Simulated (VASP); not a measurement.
# YZn (Pm-3m) in VASP: further runs, part 2 of 2

VASP 6.6.1. The steps go on from the part before.

**3. Single point, r2SCAN**

Contents of POSCAR:

```
YZn
1.0
    3.5769984100      0.0000000000      0.0000000000
    0.0000000000      3.5769984100      0.0000000000
    0.0000000000      0.0000000000      3.5769984100
Y Zn
1 1
Direct
    0.0000000000      0.0000000000      0.0000000000
    0.5000000000      0.5000000000      0.5000000000
```

Contents of INCAR.step1:

```
ALGO = Normal ; EDIFF = 1E-4
ENCUT = 520 ; GGA = PE
ISMEAR = 0 ; LASPH = T
LCHARG = F ; LREAL = F
LWAVE = T ; NBANDS = 18
NELM = 100 ; PREC = Accurate
SIGMA = 0.05
```

Contents of INCAR.step2:

```
ALGO = Normal ; EDIFF = 1E-6
ENCUT = 520 ; ISIF = 2
ISMEAR = 0 ; ISTART = 1
LASPH = T ; LCHARG = T
LELF = T ; LMIXTAU = T
LREAL = F ; LVHAR = T
LWAVE = F ; METAGGA = R2SCAN
NBANDS = 18 ; NELM = 100
PREC = Accurate ; SIGMA = 0.05
```

Contents of KPOINTS:

```
k-points
0
Gamma
  10 10 10
```

Potentials or basis: VASP PAW PBE potentials, release 64 (Y_sv, Zn).

On the command line:

```bash
cat potpaw_PBE.64/Y_sv/POTCAR potpaw_PBE.64/Zn/POTCAR > POTCAR
cp INCAR.step1 INCAR
mpirun -np 1 vasp_std > vasp.out
cp INCAR.step2 INCAR
mpirun -np 1 vasp_std > vasp.out
```

OUTCAR:

```text
EDIFF = 1E-6
   ENCUT = 520
   ISIF = 2
   ISMEAR = 0
   ISTART = 1
   LASPH = T
   LREAL = F
   METAGGA = R2SCAN
   NELM = 100
   PREC = Accurate

 ion  position               nearest neighbor table
   1  0.000  0.000  0.000-   2 3.10   2 3.10   2 3.10   2 3.10   2 3.10   2 3.10   2 3.10   2 3.10

   2  0.500  0.500  0.500-   1 3.10   1 3.10   1 3.10   1 3.10   1 3.10   1 3.10   1 3.10   1 3.10

  LATTYP: Found a simple cubic cell.
 ALAT       =     3.5769984100

  Lattice vectors:

 A1 = (   3.5769984100,   0.0000000000,   0.0000000000)
 A2 = (   0.0000000000,   3.5769984100,   0.0000000000)
 A3 = (   0.0000000000,   0.0000000000,   3.5769984100)

Analysis of symmetry for initial positions (statically):
=====================================================================
 Subroutine PRICEL returns:
 Original cell was already a primitive cell.

 Routine SETGRP: Setting up the symmetry group for a
 simple cubic supercell.

 Subroutine GETGRP returns: Found 48 space group operations
 (whereof 48 operations were pure point group operations)
 out of a pool of 48 trial point group operations.

The static configuration has the point symmetry O_h .

Analysis of symmetry for dynamics (positions and initial velocities):
=====================================================================
 Subroutine PRICEL returns:
 Original cell was already a primitive cell.

 Routine SETGRP: Setting up the symmetry group for a
 simple cubic supercell.

 Subroutine GETGRP returns: Found 48 space group operations
 (whereof 48 operations were pure point group operations)
 out of a pool of 48 trial point group operations.

The dynamic configuration has the point symmetry O_h .

 Subroutine INISYM returns: Found 48 space group operations
 (whereof 48 operations are pure point group operations),
 and found     1 'primitive' translations

----------------------------------------------------------------------------------------

                                     Primitive cell

  volume of cell :      45.7674

  direct lattice vectors                    reciprocal lattice vectors
     3.576998410  0.000000000  0.000000000     0.279564005  0.000000000  0.000000000
     0.000000000  3.576998410  0.000000000     0.000000000  0.279564005  0.000000000
     0.000000000  0.000000000  3.576998410     0.000000000  0.000000000  0.279564005

  length of vectors
     3.576998410  3.576998410  3.576998410     0.279564005  0.279564005  0.279564005

  position of ions in fractional coordinates (direct lattice)
     0.000000000  0.000000000  0.000000000
     0.500000000  0.500000000  0.500000000

  ion indices of the primitive-cell ions
   primitive index   ion index
                 1           1
                 2           2

----------------------------------------------------------------------------------------

 KPOINTS: k-points

Automatic generation of k-mesh.
 Grid dimensions read from file:
 generate k-points for:   10   10   10

 Generating k-lattice:

  Cartesian coordinates                     Fractional coordinates (reciprocal lattice)
     0.027956400  0.000000000  0.000000000     0.100000000  0.000000000  0.000000000
     0.000000000  0.027956400  0.000000000     0.000000000  0.100000000  0.000000000
     0.000000000  0.000000000  0.027956400     0.000000000  0.000000000  0.100000000

  Length of vectors
     0.027956400  0.027956400  0.027956400

  Shift w.r.t. Gamma in fractional coordinates (k-lattice)
     0.000000000  0.000000000  0.000000000

 Subroutine IBZKPT returns following result:
 ===========================================

 Found     56 irreducible k-points:

 Following reciprocal coordinates:
            Coordinates               Weight
  0.000000  0.000000  0.000000      1.000000
  0.100000  0.000000  0.000000      6.000000
  0.200000  0.000000  0.000000      6.000000
  0.300000  0.000000  0.000000      6.000000
  0.400000  0.000000  0.000000      6.000000
  0.500000  0.000000  0.000000      3.000000
[... 16 lines left out ...]
  0.200000  0.100000  0.100000     24.000000
  0.300000  0.100000  0.100000     24.000000
 [... further k-points ...]
   k-points           NKPTS =     56   k-points in BZ     NKDIM =     56   number of bands    NBANDS=     18
   number of dos      NEDOS =    301   number of ions     NIONS =      2
   total plane-waves  NPLWV =  21952
   dimension x,y,z NGX =    28 NGY =   28 NGZ =   28
   dimension x,y,z NGXF=    56 NGYF=   56 NGZF=   56
   ions per type =               1   1
   NGX,Y,Z   is equivalent  to a cutoff of  13.01, 13.01, 13.01 a.u.
   NGXF,Y,Z  is equivalent  to a cutoff of  26.03, 26.03, 26.03 a.u.
 SYSTEM =  unknown system
   PREC   = accura    normal or accurate (medium, high low for compatibility)
   ISTART =      1    job   : 0-new  1-cont  2-samecut
   ICHARG =      0    charge: 1-file 2-atom 10-const
   ISPIN  =      1    spin polarized calculation?
   LNONCOLLINEAR =      F non collinear calculations
   LSORBIT =      F    spin-orbit coupling
   LASPH  =      T    aspherical Exc in radial PAW
   ENCUT  =  520.0 eV  38.22 Ry    6.18 a.u.   6.65  6.65  6.65*2*pi/ulx,y,z
   NELM   =    100;   NELMIN=  2; NELMDL=  0     # of ELM steps
   EDIFF  = 0.1E-05   stopping-criterion for ELM
   LREAL  =      F    real-space projection
   EDIFFG = 0.1E-04   stopping-criterion for IOM
   NSW    =      0    number of steps for IOM
   IBRION =     -1    ionic relax: 0-MD 1-quasi-New 2-CG
   NFREE  =      0    steps in history (QN), initial steepest desc. (CG)
   ISIF   =      2    stress and relaxation
   ISYM   =      2    0-nonsym 1-usesym 2-fastsym
   POTIM  = 0.5000    time-step for ionic-motion
   TEBEG  =    0.0;   TEEND  =   0.0 temperature during run
   PSTRESS=    0.0 pullay stress
   NELECT =      23.0000    total number of electrons
   NUPDOWN=      -1.0000    fix difference up-down
   EMIN   =  10.00;   EMAX   =-10.00  energy-range for DOS
   EFERMI =   0.00;   METHOD = LEGACY
   ISMEAR =     0;   SIGMA  =   0.05  broadening in eV -4-tet -1-fermi 0-gaus
   EFERMI_NEDOS =   21; number of points for ismear=-14 and -15
   IALGO  =     38    algorithm
   IMIX   =      4    mixing-type and parameters
     AMIX     =   0.40;   BMIX     =  1.00
     AMIX_MAG =   1.60;   BMIX_MAG =  1.00
  volume/ion in A,a.u.               =      22.88       154.43
  Fermi-wavevector in a.u.,A,eV,Ry     =   1.301564  2.459598 23.049188  1.694068
  Thomas-Fermi vector in A             =   2.432689
   LORBIT       =      0    0 simple, 1 ext, 2 COOP (PROOUT), +10 PAW based schemes
   METAGGA = R2SCAN    functional components
   LHFCALC =     F    Hartree Fock is set to
   AEXX    =    0.0000 exact exchange contribution
   IVDW    =     0    specifies the selected vdW correction
   LEPSILON=     F    determine dielectric tensor
   LRPA    =     F    only Hartree local field effects (RPA)
 non-spin polarized calculation
 Gauss-broadening in eV      SIGMA  =   0.05
  energy-cutoff  :      520.00
  volume of cell :       45.77
 maximum number of plane-waves:      1248
 NGX is ok and might be reduce to    28
   NGX = 13   NGY = 13   NGZ = 13

 number of electron      22.9999989 magnetization

 Free energy of the ion-electron system (eV)
  ---------------------------------------------------
  ext. energy  EPLUGINS =         0.00000000
  ---------------------------------------------------
  free energy    TOTEN  =       -29.98849277 eV

  energy without entropy =      -29.98464846  energy(sigma->0) =      -29.98657061

 E-fermi :   3.1693     XC(G=0): -11.1336

 val. band max:        3.1613561258   @ k =   0.4000   0.2000   0.2000
 cond. band min:       3.1805998081   @ k =   0.2000   0.2000   0.2000
 fundamental gap:      0.0192436823
 Fermi energy:         3.1693244548

 k-point     1 :       0.0000    0.0000    0.0000
  band No.  band energies     occupation
      1     -41.1998      2.00000
      2     -20.3880      2.00000
      3     -20.3880      2.00000
      4     -20.3880      2.00000
      5      -4.2234      2.00000
      6      -4.1901      2.00000
[... 10 lines left out ...]
     17       8.0167      0.00000
     18       8.0167      0.00000
[... 463 lines left out ...]
 k-point    24 :       0.3000    0.1000    0.1000
  band No.  band energies     occupation
      1     -41.1793      2.00000
      2     -20.6046      2.00000
      3     -20.3985      2.00000
      4     -20.3951      2.00000
      5      -4.1226      2.00000
      6      -4.0557      2.00000
[... 10 lines left out ...]
     17      10.6167      0.00000
     18      11.2824      0.00000

 [... further k-points ...]

------------------------ aborting loop because EDIFF is reached ----------------------------------------

  FORCE on cell =-STRESS in cart. coord.  units (eV):
  Direction    XX          YY          ZZ          XY          YZ          ZX
  --------------------------------------------------------------------------------------
  -------------------------------------------------------------------------------------
  Total       -0.1643763     -0.1643763     -0.1643763      0.0000000      0.0000000     -0.0000000
  in kB       -5.7543122     -5.7543122     -5.7543122      0.0000000      0.0000000     -0.0000000
  external PRESSURE =      -5.7543122 kB  Pullay stress =       0.0000000 kB

 VOLUME and BASIS-vectors are now :
 -----------------------------------------------------------------------------
  energy-cutoff  :      520.00
  volume of cell :       45.77
      direct lattice vectors                 reciprocal lattice vectors
     3.576998410  0.000000000  0.000000000     0.279564005  0.000000000  0.000000000
     0.000000000  3.576998410  0.000000000     0.000000000  0.279564005  0.000000000
     0.000000000  0.000000000  3.576998410     0.000000000  0.000000000  0.279564005

 POSITION                                       TOTAL-FORCE (eV/Angst)
 -----------------------------------------------------------------------------------
      0.00000      0.00000      0.00000         0.000000      0.000000      0.000000
      1.78850      1.78850      1.78850         0.000000      0.000000      0.000000
 -----------------------------------------------------------------------------------
    total drift:                                0.000000      0.000000      0.000000

  FREE ENERGIE OF THE ION-ELECTRON SYSTEM (eV)
  ---------------------------------------------------
  free  energy   TOTEN  =       -29.9884927710 eV

  energy  without entropy=      -29.9846484577  energy(sigma->0) =      -29.98657061
```

OSZICAR.step1:

```text
N       E                     dE             d eps       ncg     rms          rms(c)
DAV:   1     0.112260356826E+03    0.11226E+03   -0.11617E+04  2016   0.149E+03
DAV:   2    -0.339600563984E+01   -0.11566E+03   -0.11278E+03  2156   0.308E+02
DAV:   3    -0.857228631244E+01   -0.51763E+01   -0.51161E+01  2474   0.628E+01
DAV:   4    -0.871035568553E+01   -0.13807E+00   -0.13767E+00  2804   0.782E+00
DAV:   5    -0.871225551359E+01   -0.18998E-02   -0.18989E-02  2488   0.736E-01    0.283E+01
DAV:   6    -0.833283628781E+01    0.37942E+00   -0.91908E-01  2546   0.119E+01    0.176E+01
DAV:   7    -0.829695374537E+01    0.35883E-01   -0.59933E-01  2720   0.524E+00    0.288E+00
DAV:   8    -0.827885272032E+01    0.18101E-01   -0.93516E-02  2598   0.345E+00    0.768E-01
DAV:   9    -0.827574061629E+01    0.31121E-02   -0.25122E-02  2240   0.130E+00    0.139E-01
DAV:  10    -0.827563247893E+01    0.10814E-03   -0.18518E-03  2234   0.253E-01    0.629E-02
DAV:  11    -0.827561504300E+01    0.17436E-04   -0.15890E-04  1772   0.860E-02
   1 F= -.82756150E+01 E0= -.82732981E+01  d E =-.463387E-02
```

It took 5.2 min on 1 thread of AMD EPYC 7R13, shared host; peak memory 0.19 GiB.

Results:

```yaml
Free_energy: -29.9885 eV
Pressure: -0.6 GPa
```

Caveat: the PAW data sets were made with another functional, which shifts forces and pressure a little.
